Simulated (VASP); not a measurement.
Output of a VASP run:

### OUTCAR
```
 ion  position               nearest neighbor table
   1  0.000  0.000  0.000-   2 2.09   2 2.09   2 2.09   2 2.09   2 2.09   2 2.09
   2  0.500  0.500  0.500-   1 2.09   1 2.09   1 2.09   1 2.09   1 2.09   1 2.09
  LATTYP: Found a face centered cubic cell.
 ALAT       =     4.1703040000
 Subroutine PRICEL returns:
 Original cell was already a primitive cell.
 Subroutine GETGRP returns: Found 48 space group operations
The static configuration has the point symmetry O_h .
The dynamic configuration has the point symmetry O_h .
 Subroutine INISYM returns: Found 48 space group operations
 Subroutine IBZKPT returns following result:
 Found     56 irreducible k-points:

 Following reciprocal coordinates:
            Coordinates               Weight
  0.000000  0.000000  0.000000      1.000000
  0.090909  0.000000  0.000000      8.000000
  0.181818  0.000000  0.000000      8.000000
  0.272727  0.000000  0.000000      8.000000
  0.363636  0.000000  0.000000      8.000000
  0.454545  0.000000  0.000000      8.000000
  0.090909  0.090909  0.000000      6.000000
  0.181818  0.090909  0.000000     24.000000
  0.272727  0.090909  0.000000     24.000000
  0.363636  0.090909  0.000000     24.000000
  0.454545  0.090909  0.000000     24.000000
 -0.454545  0.090909  0.000000     24.000000
 -0.363636  0.090909  0.000000     24.000000
 -0.272727  0.090909  0.000000     24.000000
 -0.181818  0.090909  0.000000     24.000000
 -0.090909  0.090909  0.000000     12.000000
  0.181818  0.181818  0.000000      6.000000
  0.272727  0.181818  0.000000     24.000000
  0.363636  0.181818  0.000000     24.000000
  0.454545  0.181818  0.000000     24.000000
 -0.454545  0.181818  0.000000     24.000000
 -0.363636  0.181818  0.000000     24.000000
 -0.272727  0.181818  0.000000     24.000000
 -0.181818  0.181818  0.000000     12.000000
  0.272727  0.272727  0.000000      6.000000
  0.363636  0.272727  0.000000     24.000000
  0.454545  0.272727  0.000000     24.000000
 -0.454545  0.272727  0.000000     24.000000
 -0.363636  0.272727  0.000000     24.000000
 -0.272727  0.272727  0.000000     12.000000
  0.363636  0.363636  0.000000      6.000000
  0.454545  0.363636  0.000000     24.000000
 -0.454545  0.363636  0.000000     24.000000
 -0.363636  0.363636  0.000000     12.000000
  0.454545  0.454545  0.000000      6.000000
 -0.454545  0.454545  0.000000     12.000000
  0.272727  0.181818  0.090909     24.000000
  0.363636  0.181818  0.090909     48.000000
  0.454545  0.181818  0.090909     48.000000
 -0.454545  0.181818  0.090909     48.000000
   k-points           NKPTS =     56   k-points in BZ     NKDIM =     56   number of bands    NBANDS=     13
   number of dos      NEDOS =    301   number of ions     NIONS =      2
   total plane-waves  NPLWV =   8000
   dimension x,y,z NGX =    20 NGY =   20 NGZ =   20
   dimension x,y,z NGXF=    40 NGYF=   40 NGZF=   40
   ions per type =               1   1
   PREC   = accura    normal or accurate (medium, high low for compatibility)
   ISTART =      0    job   : 0-new  1-cont  2-samecut
   ICHARG =      2    charge: 1-file 2-atom 10-const
   ISPIN  =      1    spin polarized calculation?
   LNONCOLLINEAR =      F non collinear calculations
   LSORBIT =      F    spin-orbit coupling
   INIWAV =      1    electr: 0-lowe 1-rand  2-diag
   ENCUT  =  400.0 eV  29.40 Ry    5.42 a.u.   4.81  4.81  4.81*2*pi/ulx,y,z
   NELM   =    100;   NELMIN=  2; NELMDL= -5     # of ELM steps
   EDIFF  = 0.1E-05   stopping-criterion for ELM
   LREAL  =      F    real-space projection
   NLSPLINE    = F    spline interpolate recip. space projectors
   LMAXMIX     =    4 max onsite mixed and CHGCAR
   VOSKOWN=      0    Vosko Wilk Nusair interpolation
   EDIFFG = 0.1E-04   stopping-criterion for IOM
   NSW    =      0    number of steps for IOM
   NBLOCK =      1;   KBLOCK =      1    inner block; outer block
   IBRION =     -1    ionic relax: 0-MD 1-quasi-New 2-CG
...
```

File OSZICAR:
```
       N       E                     dE             d eps       ncg     rms          rms(c)
DAV:   1     0.121460503322E+03    0.12146E+03   -0.86816E+03  1456   0.130E+03
DAV:   2    -0.203701797439E+02   -0.14183E+03   -0.13825E+03  1609   0.379E+02
DAV:   3    -0.265950482581E+02   -0.62249E+01   -0.61511E+01  1587   0.819E+01
DAV:   4    -0.266721638796E+02   -0.77116E-01   -0.77043E-01  1686   0.846E+00
DAV:   5    -0.266730628876E+02   -0.89901E-03   -0.89899E-03  1589   0.842E-01    0.283E+01
DAV:   6    -0.228267780668E+02    0.38463E+01   -0.33966E+01  1785   0.728E+01    0.106E+01
DAV:   7    -0.215899855910E+02    0.12368E+01   -0.97445E+00  1755   0.387E+01    0.920E+00
DAV:   8    -0.214288678393E+02    0.16112E+00   -0.98082E-01  1605   0.143E+01    0.150E+00
DAV:   9    -0.213988151255E+02    0.30053E-01   -0.78853E-02  1638   0.408E+00    0.377E-01
DAV:  10    -0.213975652988E+02    0.12498E-02   -0.61619E-03  1526   0.977E-01    0.339E-01
DAV:  11    -0.213971180330E+02    0.44727E-03   -0.26580E-03  1476   0.701E-01    0.152E-01
DAV:  12    -0.213970801606E+02    0.37872E-04   -0.32304E-04  1466   0.251E-01    0.212E-02
DAV:  13    -0.213970771858E+02    0.29748E-05   -0.86583E-06  1466   0.461E-02    0.869E-03
DAV:  14    -0.213970769669E+02    0.21892E-06   -0.11029E-06   956   0.147E-02
   1 F= -.21397077E+02 E0= -.21378495E+02  d E =-.371632E-01
```

**OUTCAR**
```
------------------------ aborting loop because EDIFF is reached ----------------------------------------
  FORCE on cell =-STRESS in cart. coord.  units (eV):
  Direction    XX          YY          ZZ          XY          YZ          ZX
  --------------------------------------------------------------------------------------
  Total       -3.6267611     -3.6267611     -3.6267611      0.0000000     -0.0000000      0.0000000
  in kB     -320.4692581   -320.4692581   -320.4692581      0.0000000     -0.0000000      0.0000000
  external PRESSURE =    -320.4692581 kB  Pullay stress =       0.0000000 kB
  volume of cell :       18.13
      direct lattice vectors                 reciprocal lattice vectors
     0.000000000  2.085152000  2.085152000    -0.239790672  0.239790672  0.239790672
     2.085152000  0.000000000  2.085152000     0.239790672 -0.239790672  0.239790672
     2.085152000  2.085152000  0.000000000     0.239790672  0.239790672 -0.239790672
  FREE ENERGIE OF THE ION-ELECTRON SYSTEM (eV)
  ---------------------------------------------------
  free  energy   TOTEN  =       -21.3970769669 eV

  energy  without entropy=      -21.3599137591  energy(sigma->0) =      -21.37849536
```
(Selected blocks of OUTCAR.)

POSCAR:
```
VN
1
    0.0000000000     2.0851520000     2.0851520000
    2.0851520000     0.0000000000     2.0851520000
    2.0851520000     2.0851520000     0.0000000000
V N
1 1
Direct
  0.0000000000   0.0000000000   0.0000000000
  0.5000000000   0.5000000000   0.5000000000
```

Task: Reconstruct the remaining input files.

Result: One answer among several that fit: the input of the run itself, LDA (Ceperley-Alder, Perdew-Zunger), plane waves, VASP's LDA PAW potentials (set 64).

### KPOINTS
```
Regular mesh
0
Gamma
11 11 11
```

### INCAR
```
# general
SYSTEM   =  VN
PREC     =  Accurate
ENCUT    =  400
LREAL    =  .FALSE.   # projection in real space or not
LASPH    =  .TRUE.   # aspherical one-centre terms

# electronic loop
EDIFF    =  1E-6
NELM     =  100
ALGO     =  Normal   # blocked Davidson
LMAXMIX  =  4

# smearing
ISMEAR   =  0
SIGMA    =  0.2   # width (eV)

# ions
ISIF     =  2   # forces and stress, cell fixed

# output
LWAVE    =  .FALSE.
LCHARG   =  .FALSE.
```

POTCAR, in this order: V_sv N (LDA.64 set). Program: vasp_std.

At this cut-off the stress carries a Pulay error, which pulls relaxed volumes low.

The structure comes from a computed database's VN entry; how it stands against other phases isn't given here. The cell was not relaxed at this level. The run is one of a series of settings (GGA removed, POTCAR V_sv N (LDA.64 set) against the base run), some of them coarse on purpose. The run is not spin-polarised, so no magnetic state was tried. VASP warned that the highest band is occupied, so more bands are needed.
